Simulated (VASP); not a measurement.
Input:

```xyz
4
Lattice="4.6089 0.0000 0.0000 -2.3045 3.9914 0.0000 0.0000 0.0000 5.3685" Properties=species:S:1:pos:R:3 pbc="T T T"
Zr     0.0000     2.6610     5.0330
Zr     2.3045     1.3305     2.3487
As     0.0000     2.6610     2.3487
As     2.3045     1.3305     5.0330
```

Calculation: r2SCAN meta-GGA, VASP's PBE PAW potentials (set 64) (plane waves; VASP). Run with 400 eV cut-off, 9×9×7 Γ-centred mesh, tetrahedra with Blöchl corrections, potentials Zr_sv As.

Task: Tabulate the total density of states (states/eV per cell) against energy (eV; zero at the valence-band maximum or, without a gap, the Fermi level).

Result: 
```
E (eV) | DOS (states/eV)
    -9.92 |  0.00
    -9.54 |  0.00
    -9.25 |  0.00
    -8.86 |  0.00
    -8.58 |  0.00
    -8.19 |  0.00
    -7.90 |  0.00
    -7.52 |  0.00
    -7.14 |  0.00
    -6.85 |  0.00
    -6.46 |  0.00
    -6.18 |  0.00
    -5.79 |  0.00
    -5.50 | #### 1.10
    -5.12 | ######## 2.60
    -4.83 | ######## 2.58
    -4.45 | ######## 2.64
    -4.06 | ######### 2.78
    -3.78 | ############################## 9.35
    -3.39 | ##################### 6.62
    -3.10 | ############## 4.27
    -2.72 | ##### 1.67
    -2.43 | #### 1.18
    -2.05 | ## 0.59
    -1.66 |  0.14
    -1.38 | # 0.31
    -0.99 | ### 0.90
    -0.70 | ##### 1.63
    -0.32 | ###### 1.79
    -0.03 | ########### 3.48
     0.35 | ######## 2.45
     0.64 | ##### 1.63
     1.02 | ########## 3.25
     1.41 | ################# 5.22
     1.70 | ############ 3.73
     2.08 | ############### 4.68
```
The run held only 21 bands for 34 electrons, so the table stops where the computed bands run out, and its upper values above the Fermi level may be too low. There is no gap above them.

Within 2 eV below the Fermi level the largest weight inside VASP's projection spheres is Zr d.

The structure was generated: ZrAs was put into the wurtzite type (P6_3mc), which need not be its known phase. It was relaxed first, which changed the volume by -37 %. The relaxed cell has space group P6_3/mmc.
